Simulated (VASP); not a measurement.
# HfW (P-6m2) in VASP: single point with r2SCAN

Aim: the single point of HfW with r2SCAN.

Everything below comes from runs of VASP 6.6.1. Logs are shortened: lines on timing, memory, paths and dates and some standing lists are left out, and cuts for length are marked.

## (1) Starting point

The structure is hexagonal, space group P-6m2 (No. 187). Conventional cell: a = 3.412 Å, b = 3.412 Å, c = 3.323 Å, α = 90.00°, β = 90.00°, γ = 120.00°. W (site symmetry -6m2) has 6 Hf at 2.58 Å as nearest neighbours. Hf (site symmetry -6m2) has 6 W at 2.58 Å as nearest neighbours.

The cell was built by a generator and needn't be a form met in nature.

## (2) Single point, r2SCAN

File POSCAR:

```
HfW
1.0
    1.7060366600      2.9549402300      0.0000000000
   -1.7060366600      2.9549402300      0.0000000000
    0.0000000000      0.0000000000      3.3232341100
W Hf
1 1
Direct
    0.0000000000      0.0000000000      0.0000000000
    0.6667000000      0.6666000000      0.5000000000
```

File INCAR.step1:

```
SYSTEM = HfW
PREC     = Accurate       ! precision mode
ENCUT    = 520            ! plane-wave cutoff, eV
ISMEAR   = -5             ! smearing method
SIGMA    = 0.0118         ! smearing width, eV
LREAL    = .False.        ! projectors in reciprocal space
LASPH    = .True.         ! aspherical terms in the spheres
NELM     = 100            ! most SCF steps
LMAXMIX  = 4              ! l up to which the mixer works
GGA      = PE             ! functional
ALGO     = Normal         ! electronic algorithm
EDIFF    = 1E-4           ! SCF threshold, eV
LWAVE    = .True.         ! write WAVECAR
LCHARG   = .False.        ! write CHGCAR
```

File INCAR.step2:

```
SYSTEM = HfW
PREC     = Accurate       ! precision mode
ENCUT    = 520            ! plane-wave cutoff, eV
EDIFF    = 1E-6           ! SCF threshold, eV
ISMEAR   = -1             ! smearing method
SIGMA    = 0.0118         ! smearing width, eV
LREAL    = .False.        ! projectors in reciprocal space
LASPH    = .True.         ! aspherical terms in the spheres
NELM     = 100            ! most SCF steps
ALGO     = Normal         ! electronic algorithm
ISIF     = 2              ! what is computed and relaxed
LWAVE    = .False.        ! write WAVECAR
LCHARG   = .False.        ! write CHGCAR
LMAXMIX  = 4              ! l up to which the mixer works
METAGGA  = R2SCAN         ! meta-GGA
LMIXTAU  = .True.       
LORBIT   = 11             ! projections on sites
ISTART   = 1
```

File KPOINTS:

```
regular mesh
0
Gamma
  11 11 10
  0 0 0
```

Potentials or basis: VASP PAW PBE potentials, release 64 (W_sv, Hf_pv).

On the command line:

```bash
$ cat potpaw_PBE.64/W_sv/POTCAR potpaw_PBE.64/Hf_pv/POTCAR > POTCAR
$ cp INCAR.step1 INCAR
$ mpirun -np 1 vasp_std > vasp.out
$ cp INCAR.step2 INCAR
$ mpirun -np 1 vasp_std > vasp.out
```

OUTCAR:

```text
SYSTEM = HfW
   PREC = Accurate
   ENCUT = 520
   EDIFF = 1E-6
   ISMEAR = -1
   LREAL = .False.
   LASPH = .True.
   NELM = 100
   ISIF = 2
   METAGGA = R2SCAN
   LORBIT = 11
   ISTART = 1

 ion  position               nearest neighbor table
   1  0.000  0.000  0.000-   2 2.58   2 2.58   2 2.58   2 2.58   2 2.58   2 2.58
   2  0.667  0.667  0.500-   1 2.58   1 2.58   1 2.58   1 2.58   1 2.58   1 2.58

  LATTYP: Found a hexagonal cell.
 ALAT       =     3.4120716358
 C/A-ratio  =     0.9739637571

  Lattice vectors:

 A1 = (   1.7060366600,  -2.9549402300,   0.0000000000)
 A2 = (   1.7060366600,   2.9549402300,   0.0000000000)
 A3 = (   0.0000000000,   0.0000000000,   3.3232341100)

Analysis of symmetry for initial positions (statically):
=====================================================================
 Subroutine PRICEL returns:
 Original cell was already a primitive cell.

 Routine SETGRP: Setting up the symmetry group for a
 hexagonal supercell.

 Subroutine GETGRP returns: Found  4 space group operations
 (whereof  4 operations were pure point group operations)
 out of a pool of 24 trial point group operations.

The static configuration has the point symmetry C_2v.

Analysis of symmetry for dynamics (positions and initial velocities):
=====================================================================
 Subroutine PRICEL returns:
 Original cell was already a primitive cell.

 Routine SETGRP: Setting up the symmetry group for a
 hexagonal supercell.

 Subroutine GETGRP returns: Found  4 space group operations
 (whereof  4 operations were pure point group operations)
 out of a pool of 24 trial point group operations.

The dynamic configuration has the point symmetry C_2v.

 Subroutine INISYM returns: Found  4 space group operations
 (whereof  4 operations are pure point group operations),
 and found     1 'primitive' translations

----------------------------------------------------------------------------------------

                                     Primitive cell

  volume of cell :      33.5064

  direct lattice vectors                    reciprocal lattice vectors
     1.706036660  2.954940230  0.000000000     0.293076938  0.169208160  0.000000000
    -1.706036660  2.954940230  0.000000000    -0.293076938  0.169208160  0.000000000
     0.000000000  0.000000000  3.323234110     0.000000000  0.000000000  0.300911692

  length of vectors
     3.412071636  3.412071636  3.323234110     0.338416153  0.338416153  0.300911692

  position of ions in fractional coordinates (direct lattice)
     0.000000000  0.000000000  0.000000000
     0.666700000  0.666600000  0.500000000

  ion indices of the primitive-cell ions
   primitive index   ion index
                 1           1
                 2           2

----------------------------------------------------------------------------------------

 KPOINTS: regular mesh

Automatic generation of k-mesh.
 Grid dimensions read from file:
 generate k-points for:   11   11   10

 Generating k-lattice:

  Cartesian coordinates                     Fractional coordinates (reciprocal lattice)
     0.026643358  0.015382560  0.000000000     0.090909091  0.000000000  0.000000000
    -0.026643358  0.015382560  0.000000000     0.000000000  0.090909091  0.000000000
     0.000000000  0.000000000  0.030091169     0.000000000  0.000000000  0.100000000

  Length of vectors
     0.030765105  0.030765105  0.030091169

  Shift w.r.t. Gamma in fractional coordinates (k-lattice)
     0.000000000  0.000000000  0.000000000

 Subroutine IBZKPT returns following result:
 ===========================================

 Found    216 irreducible k-points:

 Following reciprocal coordinates:
            Coordinates               Weight
  0.000000  0.000000  0.000000      1.000000
  0.090909  0.000000  0.000000      4.000000
  0.000000  0.090909  0.000000      2.000000
  0.181818  0.000000  0.000000      4.000000
  0.000000  0.181818  0.000000      2.000000
  0.272727  0.000000  0.000000      4.000000
[... 16 lines left out ...]
 -0.454545  0.090909  0.000000      4.000000
 -0.090909  0.454545  0.000000      2.000000
 [... further k-points ...]
   k-points           NKPTS =    216   k-points in BZ     NKDIM =    216   number of bands    NBANDS=     16
   number of dos      NEDOS =    301   number of ions     NIONS =      2
   total plane-waves  NPLWV =  21952
   dimension x,y,z NGX =    28 NGY =   28 NGZ =   28
   dimension x,y,z NGXF=    56 NGYF=   56 NGZF=   56
   ions per type =               1   1
   NGX,Y,Z   is equivalent  to a cutoff of  13.64, 13.64, 14.01 a.u.
   NGXF,Y,Z  is equivalent  to a cutoff of  27.28, 27.28, 28.01 a.u.
 SYSTEM =  HfW
   PREC   = accura    normal or accurate (medium, high low for compatibility)
   ISTART =      1    job   : 0-new  1-cont  2-samecut
   ICHARG =      0    charge: 1-file 2-atom 10-const
   ISPIN  =      1    spin polarized calculation?
   LNONCOLLINEAR =      F non collinear calculations
   LSORBIT =      F    spin-orbit coupling
   LASPH  =      T    aspherical Exc in radial PAW
   ENCUT  =  520.0 eV  38.22 Ry    6.18 a.u.   6.34  6.34  6.18*2*pi/ulx,y,z
   NELM   =    100;   NELMIN=  2; NELMDL=  0     # of ELM steps
   EDIFF  = 0.1E-05   stopping-criterion for ELM
   LREAL  =      F    real-space projection
   EDIFFG = 0.1E-04   stopping-criterion for IOM
   NSW    =      0    number of steps for IOM
   IBRION =     -1    ionic relax: 0-MD 1-quasi-New 2-CG
   NFREE  =      0    steps in history (QN), initial steepest desc. (CG)
   ISIF   =      2    stress and relaxation
   ISYM   =      2    0-nonsym 1-usesym 2-fastsym
   POTIM  = 0.5000    time-step for ionic-motion
   TEBEG  =    0.0;   TEEND  =   0.0 temperature during run
   PSTRESS=    0.0 pullay stress
   NELECT =      24.0000    total number of electrons
   NUPDOWN=      -1.0000    fix difference up-down
   EMIN   =  10.00;   EMAX   =-10.00  energy-range for DOS
   EFERMI =   0.00;   METHOD = LEGACY
   ISMEAR =    -1;   SIGMA  =   0.01  broadening in eV -4-tet -1-fermi 0-gaus
   EFERMI_NEDOS =   21; number of points for ismear=-14 and -15
   IALGO  =     38    algorithm
   IMIX   =      4    mixing-type and parameters
     AMIX     =   0.40;   BMIX     =  1.00
     AMIX_MAG =   1.60;   BMIX_MAG =  1.00
  volume/ion in A,a.u.               =      16.75       113.06
  Fermi-wavevector in a.u.,A,eV,Ry     =   1.464769  2.768013 29.191970  2.145549
  Thomas-Fermi vector in A             =   2.580706
   LORBIT       =     11    0 simple, 1 ext, 2 COOP (PROOUT), +10 PAW based schemes
   METAGGA = R2SCAN    functional components
   LHFCALC =     F    Hartree Fock is set to
   AEXX    =    0.0000 exact exchange contribution
   IVDW    =     0    specifies the selected vdW correction
   LEPSILON=     F    determine dielectric tensor
   LRPA    =     F    only Hartree local field effects (RPA)
 non-spin polarized calculation
  energy-cutoff  :      520.00
  volume of cell :       33.51
 maximum number of plane-waves:       930
 NGX is ok and might be reduce to    28

 number of electron      24.0000000 magnetization

 Free energy of the ion-electron system (eV)
  ---------------------------------------------------
  ext. energy  EPLUGINS =         0.00000000
  ---------------------------------------------------
  free energy    TOTEN  =       -93.87520767 eV

  energy without entropy =      -93.87430850  energy(sigma->0) =      -93.87475809

 E-fermi :   8.0680     XC(G=0): -13.9646

 val. band max:        8.0541114546   @ k =  -0.3636   0.2727   0.3000
 cond. band min:       8.0735923173   @ k =   0.3636   0.1818   0.5000
 fundamental gap:      0.0194808627
 Fermi energy:         8.0680386097

 k-point     1 :       0.0000    0.0000    0.0000
  band No.  band energies     occupation
      1     -66.8444      2.00000
      2     -30.6253      2.00000
      3     -30.6252      2.00000
      4     -30.5772      2.00000
      5     -22.3299      2.00000
      6     -22.3299      2.00000
[... 8 lines left out ...]
     15      10.3726      0.00000
     16      12.0922      0.00000

 k-point     2 :       0.0909    0.0000    0.0000
  band No.  band energies     occupation
      1     -66.8441      2.00000
      2     -30.6365      2.00000
      3     -30.6308      2.00000
      4     -30.5701      2.00000
      5     -22.3626      2.00000
      6     -22.3312      2.00000
[... 8 lines left out ...]
     15      10.5407      0.00000
     16      12.6406      0.00000

 k-point     3 :       0.0000    0.0909    0.0000
  band No.  band energies     occupation
      1     -66.8441      2.00000
      2     -30.6366      2.00000
      3     -30.6307      2.00000
      4     -30.5701      2.00000
      5     -22.3626      2.00000
      6     -22.3312      2.00000
[... 8 lines left out ...]
     15      10.5397      0.00000
     16      12.6404      0.00000

 k-point     4 :       0.1818    0.0000    0.0000
  band No.  band energies     occupation
      1     -66.8433      2.00000
      2     -30.6667      2.00000
      3     -30.6458      2.00000
      4     -30.5510      2.00000
      5     -22.4486      2.00000
      6     -22.3346      2.00000
[... 8 lines left out ...]
     15      11.0346      0.00000
     16      13.0700      0.00000

 k-point     5 :       0.0000    0.1818    0.0000
  band No.  band energies     occupation
      1     -66.8433      2.00000
      2     -30.6668      2.00000
      3     -30.6457      2.00000
      4     -30.5510      2.00000
      5     -22.4486      2.00000
      6     -22.3346      2.00000
[... 8 lines left out ...]
     15      11.0339      0.00000
     16      13.0709      0.00000

 k-point     6 :       0.2727    0.0000    0.0000
  band No.  band energies     occupation
      1     -66.8423      2.00000
      2     -30.7065      2.00000
      3     -30.6652      2.00000
      4     -30.5258      2.00000
      5     -22.5576      2.00000
      6     -22.3391      2.00000
[... 8 lines left out ...]
     15      11.8238      0.00000
     16      12.7034      0.00000
[... 267 lines left out ...]
 k-point    21 :       0.3636    0.4545    0.0000
  band No.  band energies     occupation
      1     -66.8408      2.00000
      2     -30.7603      2.00000
      3     -30.6905      2.00000
      4     -30.4918      2.00000
      5     -22.6819      2.00000
      6     -22.3679      2.00000
[... 8 lines left out ...]
     15      12.5521      0.00000
     16      12.7878      0.00000

 k-point    22 :      -0.0909    0.3636    0.0000
  band No.  band energies     occupation
      1     -66.8408      2.00000
      2     -30.7603      2.00000
      3     -30.6904      2.00000
      4     -30.4918      2.00000
      5     -22.6820      2.00000
      6     -22.3679      2.00000
[... 8 lines left out ...]
     15      12.5515      0.00000
     16      12.7881      0.00000

 k-point    23 :      -0.4545    0.0909    0.0000
  band No.  band energies     occupation
      1     -66.8405      2.00000
      2     -30.7713      2.00000
      3     -30.6957      2.00000
      4     -30.4848      2.00000
      5     -22.7082      2.00000
      6     -22.3797      2.00000
[... 8 lines left out ...]
     15      12.6136      0.00000
     16      12.8741      0.00000

 k-point    24 :      -0.0909    0.4545    0.0000
  band No.  band energies     occupation
      1     -66.8405      2.00000
      2     -30.7714      2.00000
      3     -30.6956      2.00000
      4     -30.4848      2.00000
      5     -22.7083      2.00000
      6     -22.3798      2.00000
[... 8 lines left out ...]
     15      12.6132      0.00000
     16      12.8745      0.00000

 [... further k-points ...]
[... 5 lines left out ...]
  --------------------------------------------------------------------------------------
  -------------------------------------------------------------------------------------
  Total        5.6288713      5.6254030     13.6046391     -0.0029972      0.0000000      0.0000000
  in kB      269.1559050    268.9900615    650.5334241     -0.1433180      0.0000000      0.0000000
  external PRESSURE =     396.2264635 kB  Pullay stress =       0.0000000 kB

 VOLUME and BASIS-vectors are now :
 -----------------------------------------------------------------------------
  energy-cutoff  :      520.00
  volume of cell :       33.51
      direct lattice vectors                 reciprocal lattice vectors
     1.706036660  2.954940230  0.000000000     0.293076938  0.169208160  0.000000000
    -1.706036660  2.954940230  0.000000000    -0.293076938  0.169208160  0.000000000
     0.000000000  0.000000000  3.323234110     0.000000000  0.000000000  0.300911692

 POSITION                                       TOTAL-FORCE (eV/Angst)
 -----------------------------------------------------------------------------------
      0.00000      0.00000      0.00000         0.002125     -0.001227      0.000000
      0.00017      3.93982      1.66162        -0.002125      0.001227      0.000000
 -----------------------------------------------------------------------------------
    total drift:                                0.000010      0.000013      0.000000

  FREE ENERGIE OF THE ION-ELECTRON SYSTEM (eV)
  ---------------------------------------------------
  free  energy   TOTEN  =       -93.8752076714 eV

  energy  without entropy=      -93.8743085017  energy(sigma->0) =      -93.87475809

 total charge

# of ion       s       p       d       tot
------------------------------------------
    1        2.454   6.189   3.782  12.425
    2        0.478   6.618   2.090   9.187
--------------------------------------------------
tot          2.932  12.808   5.872  21.612
```

Wall time 4.5 min (1 thread of Intel Xeon Platinum 8488C (Sapphire Rapids), shared host); peak memory 0.26 GiB.

What came out:

* Free energy: -93.8752 eV
* Pressure: 39.6 GPa
* Band gap on the k mesh: none (metal or under the smearing width)
* Valence electrons inside the program's atomic spheres: W 12.43; Hf 9.19

Forces in eV/Å, atoms in the order of the input:
```
W    0.002 -0.001  0.000
Hf  -0.002  0.001  0.000
```

Levels at points of the mesh, in eV from the Fermi level:
| k point | band 10 | band 11 | band 12 | band 13 | band 14 | band 15 |
| --- | --- | --- | --- | --- | --- | --- |
| (0.00, 0.00, 0.00) | -0.98 | -0.98 | -0.36 | -0.35 | 2.30 | 2.30 |
| (0.00, 0.00, 0.50) | -2.69 | -2.69 | -2.54 | -2.54 | 3.25 | 6.14 |

Caveat: the pressure on the cell as given is tens of GPa; the PAW data sets were made with another functional, which shifts forces and pressure a little. Spin-orbit coupling is left out, which matters for the levels of Hf, W.
